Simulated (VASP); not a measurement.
# TiSn (C2/m) in VASP: settings compared, part 2 of 2

VASP 6.6.1.

### 4 Single point, r2SCAN

The input, INCAR:

```
PREC     = Accurate       # precision mode
ENCUT    = 520            # plane-wave cutoff, eV
EDIFF    = 1E-6           # SCF threshold, eV
ISMEAR   = 0              # smearing method
SIGMA    = 0.1            # smearing width, eV
LREAL    = False          # projectors in reciprocal space
LASPH    = True           # aspherical terms in the spheres
NELM     = 150            # most SCF steps
ALGO     = Normal         # electronic algorithm
ISIF     = 2              # what is computed and relaxed
LWAVE    = False          # write WAVECAR
LCHARG   = False          # write CHGCAR
METAGGA  = R2SCAN         # meta-GGA
LMIXTAU  = True         
NBANDS   = 20             # bands
KPAR     = 8
```

The input, KPOINTS:

```
Automatic mesh
0
Gamma
  12 12 8
```

The input, POSCAR:

```
TiSn                                    
1.0
    2.4002440570     -2.0147823325      0.0009034318
    2.4002440570      2.0147823325      0.0009034318
   -0.3743171468      0.0000000000      4.1065223309
  Ti              Sn            
     1     1
Direct
     0.5000000000000000    0.5000000000000000    0.0000000000000000
     1.0000000000000000    0.0000000000000000    0.5000000000000000
```

Potentials or basis: VASP PAW PBE potentials, release 64 (Ti_sv, Sn_d).

Run with:

```sh
$ cat potpaw_PBE.64/Ti_sv/POTCAR potpaw_PBE.64/Sn_d/POTCAR > POTCAR
$ mpirun -np 8 vasp_std > vasp.out
```

OUTCAR:

```text
PREC = Accurate
   ENCUT = 520
   EDIFF = 1E-6
   ISMEAR = 0
   LREAL = False
   LASPH = True
   NELM = 150
   ISIF = 2
   METAGGA = R2SCAN

 ion  position               nearest neighbor table
   1  0.500  0.500  0.000-   2 2.88   2 2.88   2 2.88   2 2.88   2 3.02   2 3.02   2 3.30   2 3.30

   2  0.000  0.000  0.500-   1 2.88   1 2.88   1 2.88   1 2.88   1 3.02   1 3.02   1 3.30   1 3.30

  LATTYP: Found a base centered monoclinic cell.
 ALAT       =     4.8004884540
 B/A-ratio  =     0.8394072194
 C/A-ratio  =     0.8589848580
 COS(beta)  =    -0.0904006840

  Lattice vectors:

 A1 = (   2.4002440570,  -2.0147823325,   0.0009034318)
 A2 = (   2.4002440570,   2.0147823325,   0.0009034318)
 A3 = (  -0.3743171468,   0.0000000000,   4.1065223309)

Analysis of symmetry for initial positions (statically):
=====================================================================
 Subroutine PRICEL returns:
 Original cell was already a primitive cell.

 Routine SETGRP: Setting up the symmetry group for a
 base centered monoclinic supercell.

 Subroutine GETGRP returns: Found  4 space group operations
 (whereof  4 operations were pure point group operations)
 out of a pool of  4 trial point group operations.

The static configuration has the point symmetry C_2h.

Analysis of symmetry for dynamics (positions and initial velocities):
=====================================================================
 Subroutine PRICEL returns:
 Original cell was already a primitive cell.

 Routine SETGRP: Setting up the symmetry group for a
 base centered monoclinic supercell.

 Subroutine GETGRP returns: Found  4 space group operations
 (whereof  4 operations were pure point group operations)
 out of a pool of  4 trial point group operations.

The dynamic configuration has the point symmetry C_2h.

 Subroutine INISYM returns: Found  4 space group operations
 (whereof  4 operations are pure point group operations),
 and found     1 'primitive' translations

[... 111 lines left out ...]
   IALGO  =     38    algorithm
   IMIX   =      4    mixing-type and parameters
     AMIX     =   0.40;   BMIX     =  1.00
     AMIX_MAG =   1.60;   BMIX_MAG =  1.00
  volume/ion in A,a.u.               =      19.86       134.02
  Fermi-wavevector in a.u.,A,eV,Ry     =   1.421450  2.686152 27.490864  2.020522
  Thomas-Fermi vector in A             =   2.542259
   LORBIT       =      0    0 simple, 1 ext, 2 COOP (PROOUT), +10 PAW based schemes
   METAGGA = R2SCAN    functional components
   LHFCALC =     F    Hartree Fock is set to
   AEXX    =    0.0000 exact exchange contribution
   IVDW    =     0    specifies the selected vdW correction
   LEPSILON=     F    determine dielectric tensor
   LRPA    =     F    only Hartree local field effects (RPA)
 non-spin polarized calculation
 Gauss-broadening in eV      SIGMA  =   0.10
  energy-cutoff  :      520.00
  volume of cell :       39.72
 maximum number of plane-waves:      1086
   NGX = 11   NGY = 11   NGZ = 15

 number of electron      26.0000007 magnetization

 Free energy of the ion-electron system (eV)
  ---------------------------------------------------
  ext. energy  EPLUGINS =         0.00000000
  ---------------------------------------------------
  free energy    TOTEN  =       -38.16573076 eV

  energy without entropy =      -38.15887712  energy(sigma->0) =      -38.16230394

 E-fermi :   9.8144     XC(G=0): -12.3922

 val. band max:        9.8134689119   @ k =  -0.0833  -0.0833   0.3750
 cond. band min:       9.8300702969   @ k =  -0.2500   0.4167   0.2500
 fundamental gap:      0.0166013851
 Fermi energy:         9.8144096833

 k-point     1 :       0.0000    0.0000    0.0000
  band No.  band energies     occupation
      1     -49.7541      2.00000
      2     -25.1312      2.00000
      3     -24.8530      2.00000
      4     -24.7794      2.00000
      5     -12.5125      2.00000
      6     -12.3174      2.00000
[... 541 lines left out ...]
     19      15.5087      0.00000
     20      17.0280      0.00000

 [... further k-points ...]

------------------------ aborting loop because EDIFF is reached ----------------------------------------

  FORCE on cell =-STRESS in cart. coord.  units (eV):
  Direction    XX          YY          ZZ          XY          YZ          ZX
  --------------------------------------------------------------------------------------
  -------------------------------------------------------------------------------------
  Total       -0.3565759     -0.4192016     -0.3659376      0.0000000      0.0000000      0.1016473
  in kB      -14.3833471    -16.9095042    -14.7609732      0.0000000      0.0000000      4.1001901
  external PRESSURE =     -15.3512749 kB  Pullay stress =       0.0000000 kB

 VOLUME and BASIS-vectors are now :
 -----------------------------------------------------------------------------
  energy-cutoff  :      520.00
  volume of cell :       39.72
      direct lattice vectors                 reciprocal lattice vectors
     2.400244057 -2.014782332  0.000903432     0.208305003 -0.248165766  0.018987388
     2.400244057  2.014782332  0.000903432     0.208305003  0.248165766  0.018987388
    -0.374317147  0.000000000  4.106522331    -0.000091654  0.000000000  0.243506698

 POSITION                                       TOTAL-FORCE (eV/Angst)
 -----------------------------------------------------------------------------------
      2.40024      0.00000      0.00090         0.000000      0.000000      0.000000
     -0.18716      0.00000      2.05326         0.000000     -0.000000      0.000000
 -----------------------------------------------------------------------------------
    total drift:                               -0.000000     -0.000000     -0.000000

  FREE ENERGIE OF THE ION-ELECTRON SYSTEM (eV)
  ---------------------------------------------------
  free  energy   TOTEN  =       -38.1657307602 eV

  energy  without entropy=      -38.1588771231  energy(sigma->0) =      -38.16230394
```

stdout:

```text
POSCAR found type information on POSCAR TiSn
 POSCAR found :  2 types and       2 ions
 scaLAPACK will be used
 -----------------------------------------------------------------------------
|                                                                             |
|           W    W    AA    RRRRR   N    N  II  N    N   GGGG   !!!           |
|           W    W   A  A   R    R  NN   N  II  NN   N  G    G  !!!           |
|           W    W  A    A  R    R  N N  N  II  N N  N  G       !!!           |
[... 20 lines left out ...]
 -----------------------------------------------------------------------------

 LDA part: xc-table for (None), standard interpolation
 POSCAR, INCAR and KPOINTS ok, starting setup
 FFT: planning ... GRIDC
 FFT: planning ... GRID_SOFT
 FFT: planning ... GRID
 WAVECAR not read
 entering main loop
```

Wall time 43 s (8 MPI ranks of Intel Xeon Platinum 8559C (Emerald Rapids), shared host); peak memory 0.36 GiB.

Results:

```yaml
Free_energy: -38.1657 eV
Pressure: -1.5 GPa
Band_gap_on_the_k_mesh: none (metal or under the smearing width)
```

Levels at points of the mesh, in eV from the Fermi level:
| k point | band 9 | band 10 | band 11 | band 12 | band 13 | band 14 | band 15 | band 16 | band 17 | band 18 |
| --- | --- | --- | --- | --- | --- | --- | --- | --- | --- | --- |
| (0.00, 0.00, 0.00) | -21.99 | -11.57 | -1.75 | -1.58 | -0.88 | 1.22 | 1.69 | 2.14 | 4.64 | 5.22 |
| (0.50, 0.00, 0.00) | -21.92 | -7.93 | -6.10 | -2.31 | -0.88 | 1.23 | 1.49 | 2.93 | 4.51 | 6.03 |
| (0.50, 0.50, 0.00) | -21.87 | -5.78 | -3.95 | -1.69 | -0.81 | -0.14 | 0.13 | 2.46 | 2.68 | 3.15 |
| (0.00, 0.00, 0.50) | -21.99 | -10.36 | -6.38 | -0.88 | 0.20 | 0.37 | 1.19 | 2.13 | 7.63 | 7.83 |
| (0.50, 0.00, 0.50) | -21.91 | -7.72 | -4.75 | -2.99 | -1.55 | 1.09 | 1.38 | 1.54 | 2.60 | 4.20 |
| (0.50, 0.50, 0.50) | -21.87 | -4.43 | -3.91 | -3.13 | -3.00 | 1.25 | 2.02 | 2.68 | 3.32 | 3.33 |

Caveat: the PAW data sets were made with another functional, which shifts forces and pressure a little.
